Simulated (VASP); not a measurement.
Here is the system:

```
RuSi
1.0
    4.70000     0.00000     0.00000
    0.00000     4.70000     0.00000
    0.00000     0.00000     4.70000
Si Ru
4 4
Direct
  0.15856   0.33216   0.65507
  0.66083   0.15970   0.33890
  0.84771   0.84125   0.83296
  0.33804   0.66459   0.17162
  0.87362   0.62336   0.37257
  0.36440   0.87491   0.62566
  0.13196   0.12441   0.13138
  0.62487   0.37962   0.87184
```

All values below come from revPBE GGA, VASP's PBE PAW potentials (set 64) (plane waves; VASP 6.6.1). Numerical set-up: 300 eV cut-off, 4×4×4 Γ-centred mesh, Fermi-Dirac smearing of 0.020 eV, potentials Si Ru_pv.

At this cut-off the stress carries a Pulay error, which pulls relaxed volumes low.

Problem. What does the run give for the energy per atom (σ→0), pressure, largest force?

Solution. 
```yaml
energy per atom (σ→0): -7.561 eV/atom
pressure: 8.59 GPa
largest_force: 0.04785 Ry/bohr
```

Total energies compare only between runs with the same potentials, cut-off and functional.

The structure is a typed RuSi crystal. The cell was not relaxed at this level, atoms are displaced from their ideal sites.
